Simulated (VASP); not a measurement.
OSZICAR of a VASP run on NbC (rock salt):

OSZICAR:
```
       N       E                     dE             d eps       ncg     rms          rms(c)
DAV:   1     0.151163891588E+03    0.15116E+03   -0.94172E+03  2496   0.144E+03
DAV:   2    -0.150678266709E+02   -0.16623E+03   -0.15893E+03  2852   0.506E+02
DAV:   3    -0.235407529763E+02   -0.84729E+01   -0.82112E+01  3632   0.935E+01
DAV:   4    -0.240755301769E+02   -0.53478E+00   -0.53000E+00  3744   0.230E+01
DAV:   5    -0.240931030978E+02   -0.17573E-01   -0.17529E-01  3864   0.354E+00    0.143E+01
DAV:   6    -0.204461805441E+02    0.36469E+01   -0.17747E+01  3800   0.387E+01    0.414E+00
DAV:   7    -0.203771675250E+02    0.69013E-01   -0.53576E-01  3240   0.826E+00    0.263E+00
DAV:   8    -0.203813109938E+02   -0.41435E-02   -0.10429E-01  3240   0.336E+00    0.601E-01
DAV:   9    -0.203789127132E+02    0.23983E-02   -0.27495E-02  3656   0.117E+00    0.316E-01
DAV:  10    -0.203790049976E+02   -0.92284E-04   -0.15460E-03  3216   0.522E-01    0.890E-02
DAV:  11    -0.203789101971E+02    0.94801E-04   -0.55411E-04  3668   0.184E-01    0.246E-02
DAV:  12    -0.203789105427E+02   -0.34562E-06   -0.27243E-05  3804   0.855E-02    0.902E-03
DAV:  13    -0.203789093741E+02    0.11686E-05   -0.63780E-06  3980   0.253E-02    0.236E-03
DAV:  14    -0.203789094503E+02   -0.76196E-07   -0.58911E-07  3664   0.131E-02
   1 F= -.21439068E+02 E0= -.21438762E+02  d E =-.918599E-03
```

Problem. Which electronic solver shows in the log?

Solution. It is blocked Davidson (ALGO = Normal, or the opening steps of other solvers). The INCAR had ALGO = Normal.

Problem. Can the final energy be trusted as converged?

Solution. Self-consistency was reached. It stopped with EDIFF = 1E-7, NELM = 100 (PBE GGA with D3 dispersion (Becke-Johnson damping), plane waves, VASP's PBE PAW potentials (set 64)).

The compound is NbC in the rock salt structure. This cell is one point of a volume scan, at 0.94 of the reference volume. The electron count is odd and the run is not spin-polarised, which forces a metal.
